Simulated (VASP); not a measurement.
# TlBi (P6_3/mmc) in VASP: single point with PBE

Aim: the single point of TlBi with PBE.

Everything below comes from runs of VASP 6.6.1. Logs are shortened: lines on timing, memory, paths and dates and some standing lists are left out, and cuts for length are marked.

## 1. The cell of the first run

It takes space group P6_3/mmc (No. 194, hexagonal). The conventional cell has a = 4.176 Å, b = 4.176 Å, c = 8.585 Å, α = 90.00°, β = 90.00°, γ = 120.00°. Within 4.3 Å of Tl (site symmetry -3m) lie 6 Bi at 3.23 Å and 8 Tl at 4.18 to 4.29 Å. Within 4.2 Å of Bi (site symmetry -6m2) lie 6 Tl at 3.23 Å and 6 Bi at 4.18 Å.

## 2. Single point, PBE

Contents of INCAR:

```
SYSTEM = TlBi
  ALGO = Normal
  EDIFF = 1E-6
  ENCUT = 500
  GGA = PE
  GGA_COMPAT = .False.
  ISIF = 2
  ISMEAR = -1
  LASPH = .True.
  LCHARG = .False.
  LREAL = .False.
  LWAVE = .False.
  NBANDS = 36
  NELM = 120
  PREC = Accurate
  SIGMA = 0.02
```

Contents of KPOINTS:

```
k-points
0
Gamma
  6 6 2
  0 0 0
```

Contents of POSCAR:

```
TlBi
1.0
    4.1756547681      0.0000000000      0.0000000000
   -2.0878273840      3.6162231066      0.0000000000
    0.0000000000      0.0000000000      8.5852252948
Tl Bi
2 2
Direct
    0.0000000000      0.0000000000      0.0000000000
    0.0000000000      0.0000000000      0.5000000000
    0.3333333333      0.6666666667      0.2500000000
    0.6666666667      0.3333333333      0.7500000000
```

Potentials or basis: VASP PAW PBE potentials, release 64 (Tl_d, Bi_d).

Started as:

```console
> cat potpaw_PBE.64/Tl_d/POTCAR potpaw_PBE.64/Bi_d/POTCAR > POTCAR
> mpirun -np 1 vasp_std > vasp.out
```

OUTCAR:

```text
SYSTEM = TlBi
   EDIFF = 1E-6
   ENCUT = 500
   GGA = PE
   ISIF = 2
   ISMEAR = -1
   LASPH = .True.
   LREAL = .False.
   NELM = 120
   PREC = Accurate

 ion  position               nearest neighbor table
   1  0.000  0.000  0.000-   3 3.23   4 3.23   3 3.23   4 3.23   4 3.23   3 3.23
   2  0.000  0.000  0.500-   3 3.23   4 3.23   3 3.23   4 3.23   4 3.23   3 3.23
   3  0.333  0.667  0.250-   1 3.23   2 3.23   1 3.23   2 3.23   1 3.23   2 3.23
   4  0.667  0.333  0.750-   1 3.23   2 3.23   1 3.23   2 3.23   1 3.23   2 3.23

  LATTYP: Found a hexagonal cell.
 ALAT       =     4.1756547681
 C/A-ratio  =     2.0560189411

  Lattice vectors:

 A1 = (   4.1756547681,   0.0000000000,   0.0000000000)
 A2 = (  -2.0878273840,   3.6162231066,   0.0000000000)
 A3 = (   0.0000000000,   0.0000000000,   8.5852252948)

Analysis of symmetry for initial positions (statically):
=====================================================================
 Subroutine PRICEL returns:
 Original cell was already a primitive cell.

 Routine SETGRP: Setting up the symmetry group for a
 hexagonal supercell.

 Subroutine GETGRP returns: Found 24 space group operations
 (whereof 12 operations were pure point group operations)
 out of a pool of 24 trial point group operations.

The static configuration has the point symmetry D_3d.
 The point group associated with its full space group is D_6h.

Analysis of symmetry for dynamics (positions and initial velocities):
=====================================================================
 Subroutine PRICEL returns:
 Original cell was already a primitive cell.

 Routine SETGRP: Setting up the symmetry group for a
 hexagonal supercell.

 Subroutine GETGRP returns: Found 24 space group operations
 (whereof 12 operations were pure point group operations)
 out of a pool of 24 trial point group operations.

The dynamic configuration has the point symmetry D_3d.
 The point group associated with its full space group is D_6h.

 Subroutine INISYM returns: Found 24 space group operations
 (whereof 12 operations are pure point group operations),
 and found     1 'primitive' translations

----------------------------------------------------------------------------------------

                                     Primitive cell

  volume of cell :     129.6378

  direct lattice vectors                    reciprocal lattice vectors
     4.175654768  0.000000000  0.000000000     0.239483400  0.138265805  0.000000000
    -2.087827384  3.616223107  0.000000000     0.000000000  0.276531611  0.000000000
     0.000000000  0.000000000  8.585225295     0.000000000  0.000000000  0.116479180

  length of vectors
     4.175654768  4.175654768  8.585225295     0.276531611  0.276531611  0.116479180

  position of ions in fractional coordinates (direct lattice)
     0.000000000  0.000000000  0.000000000
     0.000000000  0.000000000  0.500000000
     0.333333333  0.666666667  0.250000000
     0.666666667  0.333333333  0.750000000

  ion indices of the primitive-cell ions
   primitive index   ion index
                 1           1
                 2           2
                 3           3
                 4           4

----------------------------------------------------------------------------------------

 KPOINTS: k-points

Automatic generation of k-mesh.
 Grid dimensions read from file:
 generate k-points for:    6    6    2

 Generating k-lattice:

  Cartesian coordinates                     Fractional coordinates (reciprocal lattice)
     0.039913900  0.023044301  0.000000000     0.166666667  0.000000000  0.000000000
     0.000000000  0.046088602  0.000000000     0.000000000  0.166666667  0.000000000
     0.000000000  0.000000000  0.058239590     0.000000000  0.000000000  0.500000000

  Length of vectors
     0.046088602  0.046088602  0.058239590

  Shift w.r.t. Gamma in fractional coordinates (k-lattice)
     0.000000000  0.000000000  0.000000000

 Subroutine IBZKPT returns following result:
 ===========================================

 Found     14 irreducible k-points:

 Following reciprocal coordinates:
            Coordinates               Weight
  0.000000  0.000000  0.000000      1.000000
  0.166667  0.000000  0.000000      6.000000
  0.333333 -0.000000  0.000000      6.000000
  0.500000 -0.000000  0.000000      3.000000
  0.166667  0.166667  0.000000      6.000000
  0.333333  0.166667  0.000000     12.000000
  0.333333  0.333333  0.000000      2.000000
  0.000000  0.000000  0.500000      1.000000
  0.166667  0.000000  0.500000      6.000000
  0.333333 -0.000000  0.500000      6.000000
  0.500000 -0.000000  0.500000      3.000000
  0.166667  0.166667  0.500000      6.000000
  0.333333  0.166667  0.500000     12.000000
  0.333333  0.333333  0.500000      2.000000
   k-points           NKPTS =     14   k-points in BZ     NKDIM =     14   number of bands    NBANDS=     36
   number of dos      NEDOS =    301   number of ions     NIONS =      4
   total plane-waves  NPLWV =  57600
   dimension x,y,z NGX =    30 NGY =   30 NGZ =   64
   dimension x,y,z NGXF=    60 NGYF=   60 NGZF=  128
   ions per type =               2   2
   NGX,Y,Z   is equivalent  to a cutoff of  11.94, 11.94, 12.39 a.u.
   NGXF,Y,Z  is equivalent  to a cutoff of  23.89, 23.89, 24.79 a.u.
 SYSTEM =  TlBi
   PREC   = accura    normal or accurate (medium, high low for compatibility)
   ISTART =      0    job   : 0-new  1-cont  2-samecut
   ICHARG =      2    charge: 1-file 2-atom 10-const
   ISPIN  =      1    spin polarized calculation?
   LNONCOLLINEAR =      F non collinear calculations
   LSORBIT =      F    spin-orbit coupling
   LASPH  =      T    aspherical Exc in radial PAW
   ENCUT  =  500.0 eV  36.75 Ry    6.06 a.u.   7.61  7.61 15.65*2*pi/ulx,y,z
   NELM   =    120;   NELMIN=  2; NELMDL= -5     # of ELM steps
   EDIFF  = 0.1E-05   stopping-criterion for ELM
   LREAL  =      F    real-space projection
   EDIFFG = 0.1E-04   stopping-criterion for IOM
   NSW    =      0    number of steps for IOM
   IBRION =     -1    ionic relax: 0-MD 1-quasi-New 2-CG
   NFREE  =      0    steps in history (QN), initial steepest desc. (CG)
   ISIF   =      2    stress and relaxation
   ISYM   =      2    0-nonsym 1-usesym 2-fastsym
   POTIM  = 0.5000    time-step for ionic-motion
   TEBEG  =    0.0;   TEEND  =   0.0 temperature during run
   PSTRESS=    0.0 pullay stress
   NELECT =      56.0000    total number of electrons
   NUPDOWN=      -1.0000    fix difference up-down
   EMIN   =  10.00;   EMAX   =-10.00  energy-range for DOS
   EFERMI =   0.00;   METHOD = LEGACY
   ISMEAR =    -1;   SIGMA  =   0.02  broadening in eV -4-tet -1-fermi 0-gaus
   EFERMI_NEDOS =   21; number of points for ismear=-14 and -15
   IALGO  =     38    algorithm
   IMIX   =      4    mixing-type and parameters
     AMIX     =   0.40;   BMIX     =  1.00
     AMIX_MAG =   1.60;   BMIX_MAG =  1.00
  volume/ion in A,a.u.               =      32.41       218.71
  Fermi-wavevector in a.u.,A,eV,Ry     =   1.237543  2.338617 20.837499  1.531513
  Thomas-Fermi vector in A             =   2.372106
   LORBIT       =      0    0 simple, 1 ext, 2 COOP (PROOUT), +10 PAW based schemes
   GGA     = PE    functional components
   LHFCALC =     F    Hartree Fock is set to
   AEXX    =    0.0000 exact exchange contribution
   IVDW    =     0    specifies the selected vdW correction
   LEPSILON=     F    determine dielectric tensor
   LRPA    =     F    only Hartree local field effects (RPA)
 non-spin polarized calculation
  energy-cutoff  :      500.00
  volume of cell :      129.64
 maximum number of plane-waves:      3349
   NGX = 15   NGY = 15   NGZ = 31

 number of electron      56.0000024 magnetization

 Free energy of the ion-electron system (eV)
  ---------------------------------------------------
  ext. energy  EPLUGINS =         0.00000000
  ---------------------------------------------------
  free energy    TOTEN  =       -11.48289624 eV

  energy without entropy =      -11.47894234  energy(sigma->0) =      -11.48091929

 E-fermi :   6.1384     XC(G=0):  -9.7592

 val. band max:        6.1084308158   @ k =   0.3333  -0.0000   0.5000
 cond. band min:       6.2195033665   @ k =   0.3333  -0.0000   0.0000
 fundamental gap:      0.1110725506
 Fermi energy:         6.1384262996

 k-point     1 :       0.0000    0.0000    0.0000
  band No.  band energies     occupation
      1     -16.5690      2.00000
      2     -16.5690      2.00000
      3     -16.5678      2.00000
      4     -16.5678      2.00000
      5     -16.5384      2.00000
      6     -16.5384      2.00000
[... 28 lines left out ...]
     35      11.0311      0.00000
     36      11.7053      0.00000

 k-point     2 :       0.1667    0.0000    0.0000
  band No.  band energies     occupation
      1     -16.5690      2.00000
      2     -16.5685      2.00000
      3     -16.5630      2.00000
      4     -16.5620      2.00000
      5     -16.5398      2.00000
      6     -16.5387      2.00000
[... 28 lines left out ...]
     35      11.9087      0.00000
     36      12.2679      0.00000

 k-point     3 :       0.3333   -0.0000    0.0000
  band No.  band energies     occupation
      1     -16.5708      2.00000
      2     -16.5695      2.00000
      3     -16.5509      2.00000
      4     -16.5503      2.00000
      5     -16.5454      2.00000
      6     -16.5425      2.00000
[... 28 lines left out ...]
     35      12.2965      0.00000
     36      13.0001      0.00000
[... 352 lines left out ...]
 k-point    13 :       0.3333    0.1667    0.5000
  band No.  band energies     occupation
      1     -16.5659      2.00000
      2     -16.5659      2.00000
      3     -16.5491      2.00000
      4     -16.5491      2.00000
      5     -16.5453      2.00000
      6     -16.5453      2.00000
[... 28 lines left out ...]
     35      12.5611      0.00000
     36      12.5611      0.00000

 k-point    14 :       0.3333    0.3333    0.5000
  band No.  band energies     occupation
      1     -16.5570      2.00000
      2     -16.5570      2.00000
      3     -16.5542      2.00000
      4     -16.5542      2.00000
      5     -16.5436      2.00000
      6     -16.5436      2.00000
[... 28 lines left out ...]
     35      13.1544      0.00000
     36      13.1544      0.00000

------------------------ aborting loop because EDIFF is reached ----------------------------------------

  FORCE on cell =-STRESS in cart. coord.  units (eV):
  Direction    XX          YY          ZZ          XY          YZ          ZX
  --------------------------------------------------------------------------------------
  -------------------------------------------------------------------------------------
  Total        1.5533646      1.5533646     -0.2169867      0.0000000      0.0000000      0.0000000
  in kB       19.1978455     19.1978455     -2.6817123      0.0000000      0.0000000      0.0000000
  external PRESSURE =      11.9046596 kB  Pullay stress =       0.0000000 kB

 VOLUME and BASIS-vectors are now :
 -----------------------------------------------------------------------------
  energy-cutoff  :      500.00
  volume of cell :      129.64
      direct lattice vectors                 reciprocal lattice vectors
     4.175654768  0.000000000  0.000000000     0.239483400  0.138265805  0.000000000
    -2.087827384  3.616223107  0.000000000     0.000000000  0.276531611  0.000000000
     0.000000000  0.000000000  8.585225295     0.000000000  0.000000000  0.116479180

 POSITION                                       TOTAL-FORCE (eV/Angst)
 -----------------------------------------------------------------------------------
      0.00000      0.00000      0.00000         0.000000      0.000000     -0.000000
      0.00000      0.00000      4.29261         0.000000      0.000000     -0.000000
     -0.00000      2.41082      2.14631         0.000000      0.000000     -0.000000
      2.08783      1.20541      6.43892        -0.000000      0.000000      0.000000
 -----------------------------------------------------------------------------------
    total drift:                               -0.000000      0.000000     -0.000000

  FREE ENERGIE OF THE ION-ELECTRON SYSTEM (eV)
  ---------------------------------------------------
  free  energy   TOTEN  =       -11.4828962404 eV

  energy  without entropy=      -11.4789423416  energy(sigma->0) =      -11.48091929
```

It took 78 s on 1 thread of Intel Xeon 8481C, shared host; peak memory 0.24 GiB.

What came out:

```yaml
Free_energy: -11.4829 eV
Pressure: 1.2 GPa
Band_gap_on_the_k_mesh: zero (bands 28 and 29 overlap by 3.50 eV)
```

Caveat: the k points lie up to 0.37 Å⁻¹ apart, too coarse for converged energies and pressures of a metal; spin-orbit coupling is left out, which moves the levels of the heavy elements.

The gap in the log of VASP goes by the Fermi energy; the results here count the filled bands.